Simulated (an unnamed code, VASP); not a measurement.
# C ((6,6) C nanotube) in two plane-wave programs

Aim: how closely do two programs agree when they are given the same cell, functional and k mesh? Of the first pair: The structure shown is the start of the unnamed-code relaxation below; VASP solves that cell, so the two are compared at the walk's first step.

Main program and level: unnamed code; plane waves, with VASP 6.6.1 beside it; PBE.

**1. Starting point**

The cell holds 24 atoms: 24 C. Its edges and angles: a = 14.936 Å, b = 14.936 Å, c = 2.460 Å, α = 90.0°, β = 90.0°, γ = 90.0°. Vacuum lies along a and b. The structure's axis is c.

**2. The unnamed code: relaxation, PBE**

The unnamed code runs on its default PAW (the set named soft_2) files.

The two programs are compared at the cell with which this relaxation starts, whose forces are those of its first step.

Contents of input.yaml:

```yaml
crystal:
  lattice:
    - [14.936, 0.0, 0.0]
    - [0.0, 14.936, 0.0]
    - [0.0, 0.0, 2.4595121467]
  atoms:
    - { symbol: C, position: [0.75593668, 0.593153348, 0.0] }
    - { symbol: C, position: [0.772362124, 0.500000023, 0.0] }
    - { symbol: C, position: [0.231775714, 0.547295206, 0.5] }
    - { symbol: C, position: [0.264127524, 0.636181074, 0.5] }
    - { symbol: C, position: [0.264127524, 0.363818972, 0.5] }
    - { symbol: C, position: [0.324929039, 0.291358549, 0.5] }
    - { symbol: C, position: [0.406846698, 0.75593668, 0.5] }
    - { symbol: C, position: [0.500000023, 0.772362124, 0.5] }
    - { symbol: C, position: [0.500000023, 0.227637922, 0.5] }
    - { symbol: C, position: [0.593153348, 0.244063366, 0.5] }
    - { symbol: C, position: [0.675071007, 0.708641497, 0.5] }
    - { symbol: C, position: [0.735872522, 0.636181074, 0.5] }
    - { symbol: C, position: [0.735872522, 0.363818972, 0.5] }
    - { symbol: C, position: [0.768224332, 0.452704841, 0.5] }
    - { symbol: C, position: [0.227637922, 0.500000023, 0.0] }
    - { symbol: C, position: [0.244063366, 0.406846698, 0.0] }
    - { symbol: C, position: [0.291358549, 0.675071007, 0.0] }
    - { symbol: C, position: [0.363818972, 0.735872522, 0.0] }
    - { symbol: C, position: [0.363818972, 0.264127524, 0.0] }
    - { symbol: C, position: [0.452704841, 0.231775714, 0.0] }
    - { symbol: C, position: [0.547295206, 0.768224332, 0.0] }
    - { symbol: C, position: [0.636181074, 0.735872522, 0.0] }
    - { symbol: C, position: [0.636181074, 0.264127524, 0.0] }
    - { symbol: C, position: [0.708641497, 0.324929039, 0.0] }
kpoints:
  mp_grid: { grid: [1, 1, 33] }
scf:
  occupations: { method: fermi_dirac, width: 0.05 }
hamiltonian:
  xc: pbe
relax:
  cell: { fix: [a, b, alpha, beta, gamma] }
  max_steps: 60
```

Command:

```console
$ dft run input.yaml --threads 4 --pin off --max-ram 16384MiB --backend cpu --events-out ev --progress --plain --runs-dir out
```

Numbers of over 12 decimals in the logs are rounded to 6 here.

The program printed:

```text
Engine: dft, aarch64-unknown-linux-gnu
Pseudopotentials: kind: paw
Pseudopotential: C, paw, valence charge 4, recommended cutoff 420 eV (normal), C.paw
Functional definition: PBE
  parameter kappa = 0.804
  parameter beta = 0.066725
  exchange = pbe_x(kappa = kappa, mu = beta*pi^2/3)
  correlation = pbe_c(beta = beta)
Crystal: 24 atoms, lattice volume = 548.678 Å³
Basis set: ecut = 420 eV, 10661 PW (Γ), exchange–correlation on 200×200×36 points (8 copies of the dense FFT grid, shifted against one another)
Bands: 72, of which v1, the nominal top of the filled ones, is band 48 counted from 1 (47 counted from 0)
Symmetry: 8 space group operations
Space group: P42/m (ITA 84), of the structure as read, at distance tolerance 8.2e-5 Å
k-points: 17 of 33
Non-local potential: C, projectors of the file, l = 0: 2, l = 1: 2, l = 2: 1
PAW form: soft (Blöchl's): semilocal exchange-correlation on the pseudo side does not see the compensation charge
PAW one-centre angular grid: C, 110 points (default); XC on 64 Gauss nodes
Initial density: superposition of atomic densities (neutral atoms: chi_scale 0, normalization atom), corrected by the library's trained network
Initial wavefunctions: pseudopotential atomic-orbital guess
Functional: x = pbe(κ = 0.804, μ = 0.219515), c = pbe(β = 0.066725)
SCF iter   1: F=—  HF=-6019.691696 eV  |F-HF|=—  |Δ(HF+E_count)|=         —  Δρ=2.79e-3  dr2=5.92e-2  ethr=1.77e-3  ⟨swp⟩=13.1  Hψ=8508  notcnv=0  defer=152
preconditioner: auto → Resta (q_TF=auto, 2.040 Å⁻¹)  ε∞=2.2  [insulator: Δε(μ)=0.385 eV  Ē_g=14.444 eV  σ=0.050 eV  W_gap=0.96  n_scr=68 (ndim 8)  ℏωp=15.5 eV  f_vac=0.583  D(μ)=0.17/eV (n_scr^D=0)  ε∞_Penn≈2.2  vacuum switching on, ρ_ref=1.5e-2 e/Å³]
SCF iter   2: F=—  HF=-6019.693289 eV  |F-HF|=—  |Δ(HF+E_count)|=   1.59e-3  Δρ=1.33e-3  dr2=6.75e-3  ethr=6.16e-5  ⟨swp⟩=2.1  Hψ=1966  notcnv=0  defer=277
SCF iter   3: F=—  HF=-6019.696555 eV  |F-HF|=—  |Δ(HF+E_count)|=   3.27e-3  Δρ=4.47e-4  dr2=8.27e-4  ethr=7.04e-6  ⟨swp⟩=2.7  Hψ=1551  notcnv=0  defer=277
SCF iter   4: F=—  HF=-6019.699137 eV  |F-HF|=—  |Δ(HF+E_count)|=   2.58e-3  Δρ=5.49e-5  dr2=1.58e-5  ethr=8.62e-7  ⟨swp⟩=3.4  Hψ=1863  notcnv=0  defer=277
SCF iter   5: F=—  HF=-6019.698657 eV  |F-HF|=—  |Δ(HF+E_count)|=   4.81e-4  Δρ=3.50e-5  dr2=1.58e-5  ethr=1.64e-8  ⟨swp⟩=2.0  Hψ=1886  notcnv=0  defer=281
SCF iter   6: F=—  HF=-6019.698654 eV  |F-HF|=—  |Δ(HF+E_count)|=   2.95e-6  Δρ=3.76e-6  dr2=1.13e-7  ethr=1.04e-10  ⟨swp⟩=4.5  Hψ=5111  notcnv=0
SCF iter   7: F=-6019.698654 eV  HF=-6019.698654 eV  |F-HF|=7.05e-9  |Δ(HF+E_count)|=   1.95e-7  Δρ=1.48e-6  dr2=1.15e-8  ethr=1.04e-10  ⟨swp⟩=4.3  Hψ=3560  notcnv=0
SCF 1 converged in 7 iterations: F = -6019.698654 eV  dr2 = 1.15e-8
  greatest PAW one-centre occupation: 0.675 electrons in one spin orbital (limit 2), on the C atom at site 20 (counted from 0), in its partial waves of l = 0
relax step   1: F+E_penalty+E_count = -6019.69865406 eV  Δ(F+E_penalty+E_count) = +0.000e0 eV  max|allowed force component| = 1.636e-1 eV/Å  Δτ_max = 0.0000 Å  P = +2.102 GPa  Ω = 548.678 Å³  fix = [a, b, alpha, beta, gamma]  reactions: a +2.247, b +2.247 GPa  (7 SCF iters, dr2 threshold 1.00e-7 eV, accepted)
[...]
relax step   3: F+E_penalty+E_count = -6019.78422062 eV  Δ(F+E_penalty+E_count) = -6.822e-3 eV  max|allowed force component| = 2.702e-2 eV/Å  Δτ_max = 0.0107 Å  P = +0.011 GPa  Ω = 550.155 Å³  energy of the carried Pulay correction = -1.955e-3 eV  fix = [a, b, alpha, beta, gamma]  reactions: a +0.016, b +0.016 GPa  (6 SCF iters, dr2 threshold 1.43e-6 eV, accepted)
[...]
relax step   4: F+E_penalty+E_count = -6019.78427330 eV  Δ(F+E_penalty+E_count) = -5.267e-5 eV  max|allowed force component| = 3.230e-3 eV/Å  Δτ_max = 0.0012 Å  P = -0.012 GPa  Ω = 550.185 Å³  energy of the carried Pulay correction = -1.995e-3 eV  fix = [a, b, alpha, beta, gamma]  reactions: a -0.013, b -0.013 GPa  (5 SCF iters, dr2 threshold 4.56e-8 eV, accepted)
[...]
relax step   5: F+E_penalty+E_count = -6019.78609958 eV  Δ(F+E_penalty+E_count) = -1.826e-3 eV  max|allowed force component| = 3.011e-3 eV/Å  Δτ_max = 0.0000 Å  P = -0.006 GPa  Ω = 550.185 Å³  fix = [a, b, alpha, beta, gamma]  reactions: a -0.001, b -0.001 GPa  stress off target by 1.54e-2 GPa on what of the cell is left free  SCF on the basis re-selected at this cell (its energy is not comparable with the rows above)  (5 SCF iters)
basis re-selected at this cell: Δ(F+E_penalty+E_count) = -1.826e-3 eV, ΔP = +0.006 GPa vs the last step (what re-selecting the basis moved, of the pressure what is left beyond the Pulay correction that the steps carried, after the strain that the cell walked since its last selection, with what the two solves' SCF thresholds leave and, on support functions, any second-order correction that the steps lacked; it is no m [...]
SCF converged after 5 iterations
Free energy (F): -6019.786100 eV
Harris-Foulkes:  -6019.786100 eV  (|F-HF|=1.56e-10)
Internal energy: -6019.783291 eV  (E = F + TS)
E sigma→0 (E₀):  -6019.784695 eV
Entropy (-TS):   -0.002809 eV (-0.117 meV/atom)
Fermi energy:    0.128685 eV
--- Per-component energies (eV) ---
  E_band       = -873.130400
  E_kinetic    = 2177.440355
  E_local      = -19084.811414  (includes V_loc(G=0)·N_el)
  E_nonlocal   = 654.294378
  E_hartree    = 8483.046694
  E_xc         = -1149.929160
  E_vxc        = -1423.478537  (∫ρ·V_xc dr)
  E_paw        = -2383.758156  (= ΣΔE_a)
  E_vpaw       = -162.669064  (= ΣTr[D̂ρ^β])
  E_aug_tail   = 0.000182  (compensation charges beyond the density's cutoff)
  E_ewald      = 5283.933830
  E_smearing   = -0.002809  (= −TS)
  E_closure    = -0.000000  (closes the sum)
  Σ components = -6019.786100   (vs F -6019.786100, Δ=0.00e0)
--- Forces (eV/Å), atoms counted from 1 ---
  atom   1  C     -0.00080966     0.00258406     0.00000000
  atom   2  C     -0.00006080    -0.00280846    -0.00000000
  atom   3  C     -0.00064989    -0.00301095     0.00000000
  atom   4  C      0.00126017     0.00224632     0.00000000
  atom   5  C     -0.00175851     0.00259930     0.00000000
  atom   6  C      0.00231329    -0.00238903     0.00000000
  atom   7  C     -0.00258406    -0.00080966     0.00000000
  atom   8  C      0.00280846    -0.00006080     0.00000000
  atom   9  C     -0.00280846     0.00006080    -0.00000000
  atom  10  C      0.00258406     0.00080966    -0.00000000
  atom  11  C     -0.00231329     0.00238903    -0.00000000
  atom  12  C      0.00175851    -0.00259930    -0.00000000
  atom  13  C     -0.00126017    -0.00224632    -0.00000000
  atom  14  C      0.00064989     0.00301095    -0.00000000
  atom  15  C      0.00006080     0.00280846     0.00000000
  atom  16  C      0.00080966    -0.00258406    -0.00000000
  atom  17  C     -0.00238903    -0.00231329     0.00000000
  atom  18  C      0.00259930     0.00175851     0.00000000
  atom  19  C     -0.00224632     0.00126017    -0.00000000
  atom  20  C      0.00301095    -0.00064989    -0.00000000
  atom  21  C     -0.00301095     0.00064989     0.00000000
  atom  22  C      0.00224632    -0.00126017     0.00000000
  atom  23  C     -0.00259930    -0.00175851    -0.00000000
  atom  24  C      0.00238903     0.00231329    -0.00000000
  max |Σ_I F_I| component: 4.34e-19 eV/Å
--- Stress (GPa, compression-positive) ---
       -0.001137       0.000000       0.000000
       -0.000000      -0.001137      -0.000000
        0.000000      -0.000000      -0.015413
  P = ⅓ Tr σ = -0.0059 GPa (-0.059 kbar)
--- Relaxed structure (4 steps of the walk, 4 accepted, 1 SCFs on fresh bases) ---
  F+E_penalty+E_count = -6019.78609958 eV   max|allowed force component| = 3.011e-3 eV/Å   (the final SCF, on the basis selected at the relaxed cell)
  cell:  # Å, volume = 550.1851 Å³
    - [14.936, 0, 0.0]
    - [0, 14.936, 0.0]
    - [0.0, 0.0, 2.466268]
  atoms:
    - { symbol: C, position: [0.758549, 0.594231, 0.0] }
    - { symbol: C, position: [0.775197, 0.500184, 0.0] }
    - { symbol: C, position: [0.228963, 0.547668, 0.500000] }
    - { symbol: C, position: [0.261584, 0.637435, 0.500000] }
    - { symbol: C, position: [0.261777, 0.362249, 0.500000] }
    - { symbol: C, position: [0.323207, 0.289118, 0.500000] }
    - { symbol: C, position: [0.405769, 0.758549, 0.500000] }
    - { symbol: C, position: [0.499816, 0.775197, 0.500000] }
    - { symbol: C, position: [0.500184, 0.224803, 0.500000] }
    - { symbol: C, position: [0.594231, 0.241451, 0.500000] }
    - { symbol: C, position: [0.676793, 0.710882, 0.500000] }
    - { symbol: C, position: [0.738223, 0.637751, 0.500000] }
    - { symbol: C, position: [0.738416, 0.362565, 0.500000] }
    - { symbol: C, position: [0.771037, 0.452332, 0.500000] }
    - { symbol: C, position: [0.224803, 0.499816, 0.0] }
    - { symbol: C, position: [0.241451, 0.405769, 0.0] }
    - { symbol: C, position: [0.289118, 0.676793, 0.0] }
    - { symbol: C, position: [0.362249, 0.738223, 0.0] }
    - { symbol: C, position: [0.362565, 0.261584, 0.0] }
    - { symbol: C, position: [0.452332, 0.228963, 0.0] }
    - { symbol: C, position: [0.547668, 0.771037, 0.0] }
    - { symbol: C, position: [0.637435, 0.738416, 0.0] }
    - { symbol: C, position: [0.637751, 0.261777, 0.0] }
    - { symbol: C, position: [0.710882, 0.323207, 0.0] }
```

Run time: 65 s. Hardware: 4 threads of Arm Neoverse V1, shared host; peak memory 1.5 GiB.

(Part 1 of 2 ends here.)

[Lines on the potential files, build, host, timing and source positions are cut from VASP's logs without a mark.]

[Logs are printed without paths, hosts, clocks, repeated set-up lines and the standing remarks that a program may print on its own settings, such as how far it seeks lower states.]

[Hosts, paths, dates, database ids (printed as entryN), source tags and the programs' standing remarks are cut or masked in the printed files.]

[VASP runs that did not converge can be left out without a line of their own.]
